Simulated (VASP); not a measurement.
Crystal: PmO.

```
Pm O
1.0
     3.15591    0.00000    0.00000
    -1.57796    2.73310    0.00000
     0.00000    0.00000    3.08001
Pm O
1 1
Direct
  0.00000 0.00000 0.00000
  0.66667 0.33333 0.50000
```

The cell comes from a database or a generator and needn't be the stable form of this composition.

Base run:

```yaml
Program: VASP 6.6.1
Functional: r2SCAN
Potentials_or_basis: VASP PAW PBE potentials, release 64 (Pm, O)
Cutoff: 520 eV
k_mesh: 7 × 7 × 6
Occupations: gaussian, width 0.05 eV
Spin: collinear spin, random start
Starting_moments: "[-1.22, 0.0] μB"
Hubbard_terms: Pm f U = 3 eV
```

Its results: band gap on the k mesh none (metal or under the smearing width); pressure 37.6 GPa.

Problem. The run is repeated on the same cell with these changes: spin from collinear spin, random start to no spin polarisation; further incar settings from ALGO = Normal; EDIFF = 1e-06; NBANDS = 22 to ALGO = Normal; EDIFF = 1e-07; NBANDS = 18. What comes out?

Solution. Band gap on the k mesh none (metal or under the smearing width); pressure 27.7 GPa.

Caveats: the PAW data sets were made with another functional, which shifts forces and pressure a little; the magnetic or orbital state may not be the lowest (some runs); the pressure on the cell as given is tens of GPa (some runs); spin-orbit coupling is left out, which moves the levels of the heavy elements (some runs); an odd number of electrons without spin polarisation forces a metal (some runs); a magnetic or distorted state may lie lower (some runs); U without spin polarisation on a metal has little footing (some runs).

Not every run made on this cell is shown here.

Of two timed runs behind this (r2SCAN+U single point; inputs of 2 atoms), the shorter took 37 s of wall time and the longer 72 s, on one MPI rank of Intel Xeon 6975P-C (Granite Rapids). Launch command: `mpirun -np 1 vasp_std > vasp.out`. The hosts were shared with other jobs.
